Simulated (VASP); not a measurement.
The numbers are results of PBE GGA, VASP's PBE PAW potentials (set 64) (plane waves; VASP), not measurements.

VASP ran on this input.

### POSCAR
```
Cd31Te31
1.0
 13.2498873621   0.0000000000   0.0000000000
  0.0000000000  13.2498873621   0.0000000000
  0.0000000000   0.0000000000  13.2498873621
Cd Te
31 31
Cart
  6.6299692560  13.2324143143  13.2331127795
  9.9017568351   3.3487870073  13.1542184186
  9.8999279253  13.1522400912   3.3496339149
  0.0074969082  13.2394412728  13.2424351935
  3.3053492324   3.3472465462  13.2475688027
  6.6304763848   6.6226891306  13.1854658135
  9.8931694559   9.9532243226  13.2490017502
  3.3036453168   0.0002653926   3.3511809055
  6.2576321626   3.0397285881   3.0454037838
 10.2048898397   6.9950843420   3.0461862758
  6.6293020619  13.1857574647   6.6228648333
 10.2042417175   3.0442785212   6.9939841283
  9.8896954454  13.2475168725   9.9551285434
  0.0131021299   6.6218432405  13.2317201103
  3.3424650090   9.9062502482  13.2488780917
  0.0992908903   3.3502311363   3.3514726216
  3.3788340697   6.7839468662   3.4245234032
  6.4720766539   9.8753406672   3.4201648593
  0.0142467784  13.2347931712   6.6220367525
  3.3770986763   3.4266652673   6.7797440854
  9.8186645350   9.8698963984   6.7809596274
  3.3444461322  13.2477699135   9.9108613097
  6.4724858939   3.4225363123   9.8763041446
  9.8168196061   6.7740791570   9.8719642964
 13.2457742897   9.9464523701   3.3544488643
  0.0711655505   6.6228444086   6.6222500902
  3.4128352800   9.8405832963   6.5943944188
 13.2485101370   3.3554213531   9.9478012590
  3.4128966800   6.5915176880   9.8415572385
  6.6550015342   9.8380569323   9.8389142981
  0.0081738542   9.9100407654   9.9113453638
  8.3038312722   1.6736070301   1.6731973700
 11.5727312172   4.9464003246   1.6771647533
 11.5725827920   1.6749710636   4.9454514949
  1.6751165712   1.6558655448   1.6570211364
  4.9338130416   5.0742971546   1.6624805803
  8.1746279265   8.3132469840   1.6589577784
 11.5927629017  11.5756301177   1.6567573351
  4.9390338232   1.6616004446   5.0749744836
 11.5879389463   8.3129511180   5.0752037331
  8.1751221234   1.6638026010   8.3182380523
 11.5860536305   5.0696456757   8.3123826819
 11.5937091504   1.6552926104  11.5752533439
  1.6485999333   8.2912172165   1.6730765615
  4.9630397279  11.5971788295   1.6750750103
  1.7285840113   4.9864270326   4.9855420819
  5.1235649528   8.1230595464   5.1189784685
  8.2632823199  11.5253824082   4.9881951320
  1.6494417344   1.6742197989   8.2890859641
  5.1230135508   5.1202746811   8.1242470477
  8.1271845517   8.1333902517   8.1296064774
 11.5736374512  11.6014431812   8.2873519977
  4.9643364454   1.6756600445  11.5985002209
  8.2619444748   4.9837029935  11.5258542526
 11.5713775451   8.2887024329  11.6011896088
  1.6941817732  11.5553766645   4.9991965281
  1.6795098006   8.2766891111   8.2777603076
  4.9705981699  11.5737565332   8.2784380406
  1.6979042614   4.9970744314  11.5592664167
  4.9739701126   8.2752502303  11.5741991789
  8.2511476425  11.5552119684  11.5570782879
  1.6729910918  11.5777642108  11.5764507097
```

File KPOINTS:
```
Automatic mesh
0
Gamma
1 1 1
0 0 0
```

INCAR:
```
ALGO = Fast
EDIFF = 1E-5
EDIFFG = -0.03
ENCUT = 400
GGA = PE
IBRION = 2
ISIF = 2
ISMEAR = 0
ISYM = 0
LASPH = .TRUE.
LCHARG = .FALSE.
LMAXMIX = 4
LREAL = Auto
LWAVE = .FALSE.
NELECT = 560.0
NELM = 100
NELMIN = 4
NSW = 120
PREC = Normal
SIGMA = 0.05
SYSTEM = Cd31Te31
```

POTCAR, in this order: Cd Te (PBE.64 set). Program: vasp_gam.

The cell is charged, with a uniform compensating background. The supercell is sampled at Γ alone, which is coarse: total energies, pressure and levels can be off, energies of defects by several tenths of an eV.

Problem. Predict the energy per atom (σ→0).

Solution. 
* **energy per atom (σ→0)**: -2.277 eV/atom

OSZICAR:
```
...
  13 F= -.14119112E+03 E0= -.14119112E+03  d E =-.506306E-02
       N       E                     dE             d eps       ncg     rms          rms(c)
DAV:   1    -0.141191445551E+03   -0.32707E-03   -0.23476E+00   688   0.211E+00    0.236E-01
RMM:   2    -0.141192623631E+03   -0.11781E-02   -0.13736E-02   672   0.189E-01    0.526E-02
RMM:   3    -0.141192810528E+03   -0.18690E-03   -0.20162E-03   673   0.729E-02    0.496E-02
RMM:   4    -0.141192815023E+03   -0.44942E-05   -0.29012E-04   673   0.279E-02    0.330E-02
RMM:   5    -0.141192818065E+03   -0.30422E-05   -0.79313E-05   536   0.142E-02
  14 F= -.14119282E+03 E0= -.14119282E+03  d E =-.169909E-02
```

The cell is a supercell with a defect, built from CdTe (zinc blende): vac_Cd-vac_Te, charge -2. The run is not spin-polarised, so no state with unpaired spins was tried.
